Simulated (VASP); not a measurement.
Consider the following.

```yaml
crystal:
  lattice:
    - [-0.00985, 1.96907, 1.96907]
    - [1.95923, 0.00000, 1.95923]
    - [1.96907, 1.96907, -0.00985]
  atoms:
    - { symbol: Pd, position: [0.00000, 0.00000, 0.00000] }
```

The numbers are results of PBE GGA, VASP's PBE PAW potentials (set 64) (plane waves; VASP 6.6.1), not measurements. Numerical set-up: 480 eV cut-off, 14×14×14 Γ-centred mesh, first-order Methfessel-Paxton smearing of 0.10 eV, potentials Pd.

Problem. What does the run give for the energy per atom (σ→0), band gap (on the k-mesh) with the smallest direct gap where there is one?

Solution. 
```json
{
  "band gap (on the k-mesh)": "none (metal, semimetal or under 0.01 eV)",
  "energy per atom (σ→0)": "-502.3 kJ/mol of atoms"
}
```

The compound is Pd in the fcc structure. This cell was strained or had an atom moved on purpose.
